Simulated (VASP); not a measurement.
Computed with PBEsol GGA, VASP's PBE PAW potentials (set 64) (plane waves; VASP).

Input for VASP

### INCAR
```
! general
SYSTEM  = BaSn2
PREC    = Accurate
ENCUT   = 400
LREAL   = .False.
LASPH   = .True.

! electronic loop
EDIFF   = 1E-7
NELM    = 100
ALGO    = Normal
LMAXMIX = 4

! smearing
ISMEAR  = -5

! functional
GGA     = PS

! ions
ISIF    = 2

! output
LWAVE   = .False.
LCHARG  = .True.
LORBIT  = 11
NEDOS   = 601

! other
LEFG    = .True.
```

### POSCAR
```
BaSn2
1
    4.7084774084    -0.0000000000     0.0000000000
   -2.3542387042     4.0776615177    -0.0000000000
    0.0000000000     0.0000000000     5.3945438757
Ba Sn
1 2
Direct
  1.0000000000   0.0000000000   0.5000000000
  0.6666670000   0.3333330000   0.8974020252
  0.3333330000   0.6666670000   0.1025979748
```

**KPOINTS**
```
kpoints
0
G
  6 6 5
```

POTCAR, in this order: Ba_sv Sn_d (PBE.64 set). Program: vasp_std.

Output of the run:

### OSZICAR
```
       N       E                     dE             d eps       ncg     rms          rms(c)
DAV:   1     0.327817336100E+03    0.32782E+03   -0.16755E+04  1249   0.181E+03
DAV:   2     0.248783383195E+02   -0.30294E+03   -0.29994E+03  1299   0.452E+02
DAV:   3    -0.114914768868E+02   -0.36370E+02   -0.36290E+02  1841   0.159E+02
DAV:   4    -0.126021980583E+02   -0.11107E+01   -0.11101E+01  1634   0.296E+01
DAV:   5    -0.126411815593E+02   -0.38984E-01   -0.38982E-01  1829   0.433E+00    0.464E+00
DAV:   6    -0.125313590390E+02    0.10982E+00   -0.14736E-01  1580   0.402E+00    0.263E+00
DAV:   7    -0.124988652426E+02    0.32494E-01   -0.15839E-01  1675   0.334E+00    0.405E-01
DAV:   8    -0.124982936418E+02    0.57160E-03   -0.18370E-02  1537   0.111E+00    0.144E-01
DAV:   9    -0.124983893477E+02   -0.95706E-04   -0.11404E-03  1674   0.271E-01    0.547E-02
DAV:  10    -0.124984002286E+02   -0.10881E-04   -0.13260E-04  1734   0.878E-02    0.118E-02
DAV:  11    -0.124984031133E+02   -0.28848E-05   -0.85814E-06  1489   0.193E-02    0.649E-03
DAV:  12    -0.124984044022E+02   -0.12888E-05   -0.44335E-06  1672   0.120E-02    0.225E-03
DAV:  13    -0.124984031976E+02    0.12046E-05   -0.74756E-07  1353   0.609E-03    0.539E-04
DAV:  14    -0.124984032127E+02   -0.15135E-07   -0.67131E-08   901   0.230E-03
   1 F= -.12498403E+02 E0= -.12498403E+02  d E =0.000000E+00
```

File OUTCAR:
```
------------------------ aborting loop because EDIFF is reached ----------------------------------------
  FORCE on cell =-STRESS in cart. coord.  units (eV):
  Direction    XX          YY          ZZ          XY          YZ          ZX
  --------------------------------------------------------------------------------------
  Total       -0.0603997     -0.0603998      0.2439848      0.0000000      0.0000000     -0.0000000
  in kB       -0.9343279     -0.9343281      3.7742175      0.0000000      0.0000000     -0.0000000
  external PRESSURE =       0.6351871 kB  Pullay stress =       0.0000000 kB
  volume of cell :      103.57
      direct lattice vectors                 reciprocal lattice vectors
     4.708477408  0.000000000  0.000000000     0.212382882  0.122619300  0.000000000
    -2.354238704  4.077661518  0.000000000     0.000000000  0.245238600  0.000000000
     0.000000000  0.000000000  5.394543876     0.000000000  0.000000000  0.185372484
  FREE ENERGIE OF THE ION-ELECTRON SYSTEM (eV)
  ---------------------------------------------------
  free  energy   TOTEN  =       -12.4984032127 eV

  energy  without entropy=      -12.4984032127  energy(sigma->0) =      -12.49840321

 total charge

# of ion       s       p       d       tot
------------------------------------------
    1        2.009   5.567   0.363   7.939
    2        1.197   1.170   9.951  12.318
    3        1.197   1.170   9.951  12.318
--------------------------------------------------
tot          4.403   7.907  20.264  32.574
```
(Selected blocks of OUTCAR.)

For a metal the tetrahedron method with Blöchl corrections gives inexact stress and forces.

The structure comes from a computed database's BaSn2 entry (P-3m1); how it stands against other phases isn't given here. It was relaxed first.
